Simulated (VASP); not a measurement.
Data:

```xyz
3
Lattice="2.0750 -3.5940 0.0000 2.0750 3.5940 0.0000 0.0000 0.0000 6.8600" Properties=species:S:1:pos:R:3 pbc="T T T"
Mg     0.1200     0.0500     0.0000
I      2.0750     1.1980     1.6601
I      2.0750    -1.1980     5.1999
```

Computed with PBE GGA, VASP's PBE PAW potentials (set 64) (plane waves; VASP). Settings: 400 eV cut-off, 5×5×3 Γ-centred mesh, Gaussian smearing of 0.050 eV, potentials Mg I.

Energy and stress use the plane-wave basis of the starting cell.

Q: The ions, cell shape and volume are relaxed. What does this cell relax into?

A: 
```xyz
3
Lattice="2.1043 -3.6444 0.0002 2.1046 3.6446 -0.0014 -0.0019 -0.0013 7.6596" Properties=species:S:1:pos:R:3 pbc="T T T"
Mg     0.0412     0.0167     7.6593
I      2.1443     1.2318     1.6695
I      2.1413    -1.2001     5.9891
```
Space group P-3m1 (164), at a tolerance of 0.03 Å.

Q: How do energy and volume change from the first to the last step?

A: The energy (σ→0) changes by -22.0 meV/atom and the volume by +14.8 %, in 20 ionic steps.

The compound is MgI2 in the 1T layered structure. In the starting cell atoms are displaced from their ideal sites. This run relaxes it.
